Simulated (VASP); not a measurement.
Given:

```xyz
3
Lattice="1.8356 -3.1794 0.0000 1.8356 3.1794 0.0000 0.0000 0.0000 6.1527" Properties=species:S:1:pos:R:3 pbc="T T T"
Sn     0.0000     0.0000     0.0000
S      1.8356     1.0598     1.4577
S      1.8356    -1.0598     4.6950
```

The numbers are results of SCAN meta-GGA, VASP's PBE PAW potentials (set 64) (plane waves; VASP 6.6.1), not measurements. Run with 520 eV cut-off, 6×6×4 Γ-centred mesh, Gaussian smearing of 0.050 eV, potentials Sn_d S.

**Question.** What does the run give for the energy per atom (σ→0)?

**Answer.** 
The energy per atom (σ→0) is -18.811 eV/atom.

The absolute energy has meaning only against runs of the same code, potentials and settings.

The compound is SnS2 in the 1T layered structure. It was relaxed first, which changed the volume by +6 %. The start is the result of an earlier pass.
